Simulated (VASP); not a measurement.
Calculation: G0W0 on PBE orbitals, VASP's PBE PAW potentials (set 64) (plane waves; VASP).

A VASP calculation is set up with these files.

**INCAR**
```
SYSTEM=MgSe
PREC=Normal; ENCUT=500; LREAL=F
LASPH=T; NBANDS=176
ALGO=EVGW0
ISMEAR=0; SIGMA=0.01
GGA=PE
LWAVE=F; LCHARG=F
NELMGW=1; NOMEGA=64; ENCUTGW=170
NBANDSGW=24; LSPECTRALGW=T
```

KPOINTS:
```
Automatic mesh
0
Gamma
4 4 2
0 0 0
```

**POSCAR**
```
MgSe
1
    4.2214700000     0.0000000000     0.0000000000
   -2.1107350000     3.6559000000     0.0000000000
    0.0000000000     0.0000000000     6.8167200000
Mg Se
2 2
Direct
  0.6666670000   0.3333330000   0.4983100000
  0.3333330000   0.6666670000   0.9983100000
  0.6666670000   0.3333330000   0.8766900000
  0.3333330000   0.6666670000   0.3766900000
```

POTCAR, in this order: Mg_sv_GW Se_GW (PBE.64 set). Program: vasp_std. Read from the step before: WAVECAR, WAVEDER.

The resulting files:

File OSZICAR:
```
energies w=
    0.000    0.000    1.136    0.000    2.269    0.000    3.398    0.000
    4.520    0.000    5.634    0.000    6.737    0.000    7.829    0.000
    8.909    0.000    9.975    0.000   11.028    0.000   12.067    0.000
   13.093    0.000   14.105    0.000   15.105    0.000   16.093    0.000
   17.070    0.000   18.037    0.000   18.997    0.000   19.949    0.000
   20.897    0.000   21.840    0.000   22.782    0.000   23.723    0.000
   24.666    0.000   25.613    0.000   26.566    0.000   27.526    0.000
   28.497    0.000   29.481    0.000   30.481    0.000   31.499    0.000
   32.539    0.000   33.605    0.000   34.699    0.000   35.825    0.000
   36.990    0.000   38.197    0.000   39.451    0.000   40.761    0.000
   42.132    0.000   43.572    0.000   45.092    0.000   46.701    0.000
   48.412    0.000   50.239    0.000   52.199    0.000   54.311    0.000
   56.600    0.000   59.093    0.000   61.825    0.000   64.836    0.000
   68.178    0.000   71.914    0.000   76.124    0.000   80.910    0.000
   86.405    0.000   92.783    0.000  100.279    0.000  109.220    0.000
  120.068    0.000  133.501    0.000  150.560    0.000  172.922    0.000
NQ=   1    0.0000    0.0000    0.0000,
 performed        231000 updates of chi_q(r,r)
NQ=   2    0.2500    0.0000    0.0000,
 performed        614000 updates of chi_q(r,r)
NQ=   3    0.5000    0.0000    0.0000,
 performed        946000 updates of chi_q(r,r)
NQ=   4    0.2500    0.2500    0.0000,
 performed       1380000 updates of chi_q(r,r)
NQ=   5    0.0000    0.0000    0.5000,
 performed       1611000 updates of chi_q(r,r)
NQ=   6    0.2500    0.0000    0.5000,
 performed       1994000 updates of chi_q(r,r)
NQ=   7    0.5000    0.0000    0.5000,
 performed       2326000 updates of chi_q(r,r)
NQ=   8    0.2500    0.2500    0.5000,
 performed       2760000 updates of chi_q(r,r)
 resolving degeneracies of screened two electron integrals
```

**OUTCAR**
```


 k-point   1 :       0.0000    0.0000    0.0000
  band No.  KS-energies  QP-energies   sigma(KS)   V_xc(KS)     V^pw_x(r,r')   Z            occupation Imag(sigma)

      1     -73.4932     -83.8578     -48.3341     -33.7327     -56.4877       0.7098       2.0000       0.7805
      2     -73.4932     -83.8578     -48.3341     -33.7327     -56.4877       0.7098       2.0000       0.7805
      3     -40.2512     -46.3478     -41.3434     -33.1039     -48.6044       0.7399       2.0000       0.4994
      4     -40.2512     -46.3478     -41.3434     -33.1039     -48.6044       0.7399       2.0000       0.4994
      5     -40.2512     -46.3478     -41.3434     -33.1039     -48.6044       0.7399       2.0000       0.4994
      6     -40.2512     -46.3478     -41.3434     -33.1039     -48.6044       0.7399       2.0000       0.4994
      7     -40.2512     -46.3478     -41.3434     -33.1039     -48.6044       0.7399       2.0000       0.4994
      8     -40.2512     -46.3478     -41.3434     -33.1039     -48.6044       0.7399       2.0000       0.4994
      9     -10.7241     -11.7465     -13.8204     -12.3783     -19.8369       0.7090       2.0000       1.7148
     10     -10.1416     -11.0777     -14.1652     -12.8562     -20.0090       0.7151       2.0000       1.5799
     11      -2.3073      -3.5840     -11.7917     -10.0879     -14.2329       0.7493       2.0000       0.4499
     12       0.4447      -0.6003     -13.1124     -11.7539     -14.8470       0.7693       2.0000       0.2674
     13       0.4447      -0.6003     -13.1124     -11.7539     -14.8470       0.7693       2.0000       0.2674
     14       0.8825      -0.1099     -13.2238     -11.9408     -14.8394       0.7736       2.0000       0.2491
     15       0.8825      -0.1099     -13.2238     -11.9408     -14.8394       0.7736       2.0000       0.2491
     16       0.9433      -0.0397     -13.2428     -11.9693     -14.8560       0.7719       2.0000       0.2492
     17       3.5918       4.1465      -7.9833      -8.6714      -4.8448       0.8063       0.0000      -0.2231
     18       4.8615       5.4652      -8.0276      -8.7805      -4.7125       0.8018       0.0000      -0.2438
     19       7.7446       8.3996      -7.9608      -8.7882      -4.2567       0.7917       0.0000      -0.3171
     20       7.7446       8.3996      -7.9608      -8.7882      -4.2567       0.7917       0.0000      -0.3171
     21       8.2990       9.0198      -8.2289      -9.1425      -4.4395       0.7890       0.0000      -0.3279
     22       8.7643       9.4922      -8.1152      -9.0400      -4.2304       0.7871       0.0000      -0.3521
     23       8.7643       9.4922      -8.1152      -9.0400      -4.2304       0.7871       0.0000      -0.3521
     24       9.6736      10.3731      -7.4634      -8.3468      -3.5826       0.7918       0.0000      -0.3742

 k-point   2 :       0.2500    0.0000    0.0000
  band No.  KS-energies  QP-energies   sigma(KS)   V_xc(KS)     V^pw_x(r,r')   Z            occupation Imag(sigma)

      1     -73.4923     -83.9273     -48.3339     -33.7321     -56.4871       0.7146       2.0000       0.7804
      2     -73.4923     -83.9273     -48.3339     -33.7321     -56.4871       0.7146       2.0000       0.7804
      3     -40.2514     -46.3441     -41.3433     -33.1032     -48.6041       0.7394       2.0000       0.4996
      4     -40.2514     -46.3441     -41.3433     -33.1032     -48.6041       0.7394       2.0000       0.4996
      5     -40.2514     -46.3441     -41.3433     -33.1032     -48.6041       0.7394       2.0000       0.4996
      6     -40.2514     -46.3441     -41.3433     -33.1032     -48.6041       0.7394       2.0000       0.4996
      7     -40.2514     -46.3441     -41.3433     -33.1032     -48.6041       0.7394       2.0000       0.4996
      8     -40.2514     -46.3441     -41.3433     -33.1032     -48.6041       0.7394       2.0000       0.4996
      9     -10.4888     -11.4784     -13.9481     -12.5573     -19.8965       0.7115       2.0000       1.6612
     10     -10.0347     -10.9577     -14.2306     -12.9474     -20.0439       0.7193       2.0000       1.5531
     11      -1.8831      -3.1216     -11.9872     -10.3488     -14.2830       0.7559       2.0000       0.4098
     12      -1.0031      -2.1636     -12.1360     -10.6134     -14.1197       0.7621       2.0000       0.3352
     13      -0.6158      -1.7106     -12.3671     -10.9369     -14.2109       0.7655       2.0000       0.3076
     14       0.0442      -1.0426     -12.8754     -11.4564     -14.6909       0.7659       2.0000       0.2844
     15       0.6623      -0.3492     -13.0981     -11.7865     -14.7579       0.7712       2.0000       0.2581
     16       0.7074      -0.3053     -13.1961     -11.8852     -14.8558       0.7726       2.0000       0.2558
     17       5.2541       5.8547      -8.4624      -9.2157      -5.1666       0.7973       0.0000      -0.2517
     18       5.7456       6.3294      -7.8562      -8.5859      -4.4411       0.8001       0.0000      -0.2622
     19       7.0240       7.5183      -7.3751      -7.9977      -3.7729       0.7939       0.0000      -0.3073
     20       7.6586       8.2969      -8.3509      -9.1611      -4.6373       0.7878       0.0000      -0.3292
     21       8.2278       8.8888      -7.8847      -8.7230      -4.0787       0.7885       0.0000      -0.3371
     22       8.3195       8.9134      -7.5408      -8.2884      -3.8334       0.7944       0.0000      -0.3244
     23       8.9970       9.6146      -7.9289      -8.7186      -3.9191       0.7821       0.0000      -0.3976
     24       9.5466      10.1526      -7.4638      -8.2324      -3.4899       0.7885       0.0000      -0.3931

 k-point   3 :       0.5000    0.0000    0.0000
  band No.  KS-energies  QP-energies   sigma(KS)   V_xc(KS)     V^pw_x(r,r')   Z            occupation Imag(sigma)

      1     -73.4921     -83.9914     -48.3338     -33.7320     -56.4869       0.7190       2.0000       0.7804
      2     -73.4921     -83.9914     -48.3338     -33.7320     -56.4869       0.7190       2.0000       0.7804
      3     -40.2516     -46.2969     -41.3431     -33.1025     -48.6036       0.7336       2.0000       0.4998
      4     -40.2516     -46.2969     -41.3431     -33.1025     -48.6036       0.7336       2.0000       0.4998
      5     -40.2516     -46.2969     -41.3431     -33.1025     -48.6036       0.7336       2.0000       0.4998
      6     -40.2516     -46.2969     -41.3431     -33.1025     -48.6036       0.7336       2.0000       0.4998
      7     -40.2516     -46.2969     -41.3431     -33.1025     -48.6036       0.7336       2.0000       0.4998
      8     -40.2516     -46.2969     -41.3431     -33.1025     -48.6036       0.7336       2.0000       0.4998
      9     -10.1723     -11.1127     -14.1505     -12.8340     -20.0039       0.7143       2.0000       1.5838
     10      -9.9776     -10.8903     -14.2638     -12.9941     -20.0603       0.7189       2.0000       1.5388
     11      -2.0942      -3.3536     -11.8948     -10.2233     -14.2382       0.7535       2.0000       0.4239
     12      -1.5803      -2.7835     -12.2030     -10.6122     -14.3930       0.7563       2.0000       0.3813
     13      -0.9741      -2.1454     -12.3021     -10.7604     -14.3508       0.7597       2.0000       0.3423
     14      -0.2617      -1.3847     -12.7602     -11.2911     -14.6602       0.7644       2.0000       0.3008
     15      -0.0089      -1.0776     -12.5538     -11.1580     -14.3036       0.7657       2.0000       0.2811
     16       0.5131      -0.5235     -13.1371     -11.7911     -14.8534       0.7702       2.0000       0.2646
     17       5.1201       5.5783      -7.2971      -7.8667      -4.0205       0.8046       0.0000      -0.2470
     18       5.6159       6.1285      -7.5497      -8.1900      -4.1787       0.8007       0.0000      -0.2616
     19       6.0962       6.6302      -7.8519      -8.5212      -4.4771       0.7978       0.0000      -0.2665
     20       7.8078       8.4146      -7.5498      -8.3133      -3.8662       0.7948       0.0000      -0.3139
     21       8.7872       9.5512      -8.8835      -9.8662      -4.8512       0.7775       0.0000      -0.4063
     22       8.9928       9.6029      -8.0070      -8.7851      -4.0940       0.7841       0.0000      -0.3825
     23       9.2977      10.0143      -8.1540      -9.0648      -4.2216       0.7868       0.0000      -0.3718
     24      10.9991      11.4676      -7.1997      -7.8021      -2.6982       0.7778       0.0000      -0.5667

 k-point   4 :       0.2500    0.2500    0.0000
  band No.  KS-energies  QP-energies   sigma(KS)   V_xc(KS)     V^pw_x(r,r')   Z            occupation Imag(sigma)

      1     -73.4920     -84.0889     -48.3338     -33.7319     -56.4869       0.7257       2.0000       0.7804
      2     -73.4920     -84.0889     -48.3338     -33.7319     -56.4869       0.7257       2.0000       0.7804
      3     -40.2516     -46.2809     -41.3432     -33.1025     -48.6037       0.7317       2.0000       0.4998
      4     -40.2516     -46.2809     -41.3432     -33.1025     -48.6037       0.7317       2.0000       0.4998
      5     -40.2516     -46.2809     -41.3432     -33.1025     -48.6037       0.7317       2.0000       0.4998
      6     -40.2516     -46.2809     -41.3432     -33.1025     -48.6037       0.7317       2.0000       0.4998
      7     -40.2516     -46.2809     -41.3432     -33.1025     -48.6037       0.7317       2.0000       0.4998
      8     -40.2516     -46.2809     -41.3432     -33.1025     -48.6037       0.7317       2.0000       0.4998
      9     -10.1814     -11.1224     -14.1373     -12.8177     -19.9945       0.7132       2.0000       1.5873
     10      -9.9708     -10.8839     -14.2732     -13.0061     -20.0684       0.7206       2.0000       1.5369
     11      -1.5904      -2.8019     -11.9727     -10.3741     -14.1351       0.7579       2.0000       0.3778
     12      -1.5797      -2.7741     -12.2804     -10.7024     -14.4662       0.7569       2.0000       0.3816
     13      -0.9598      -2.1388     -12.1763     -10.6289     -14.2065       0.7620       2.0000       0.3393
     14      -0.7916      -1.9310     -12.3844     -10.8877     -14.3335       0.7613       2.0000       0.3230
     15      -0.0782      -1.1736     -12.6705     -11.2415     -14.4804       0.7665       2.0000       0.2884
     16       0.0904      -0.9772     -12.7603     -11.3680     -14.5282       0.7668       2.0000       0.2802
     17       5.6972       6.0581      -6.7667      -7.2165      -3.4249       0.8024       0.0000      -0.2640
     18       6.9613       7.7135      -8.8918      -9.8450      -5.2904       0.7891       0.0000      -0.2982
     19       7.1235       7.5996      -7.6038      -8.2037      -4.0283       0.7935       0.0000      -0.3131
     20       7.4315       8.1599      -8.7292      -9.6548      -5.0410       0.7869       0.0000      -0.3150
     21       7.8167       8.4229      -7.8444      -8.6112      -4.1375       0.7905       0.0000      -0.3213
...
```
(Selected blocks of OUTCAR.)

The mesh is coarse and the basis finite, so the quasiparticle values are not converged.

The structure comes from a computed database's MgSe entry (P6_3mc); how it stands against other phases isn't given here. The cell was not relaxed at this level. The k-mesh is coarse (spacing up to 0.46 per Å, 2π included), so the numbers may not be converged in it.
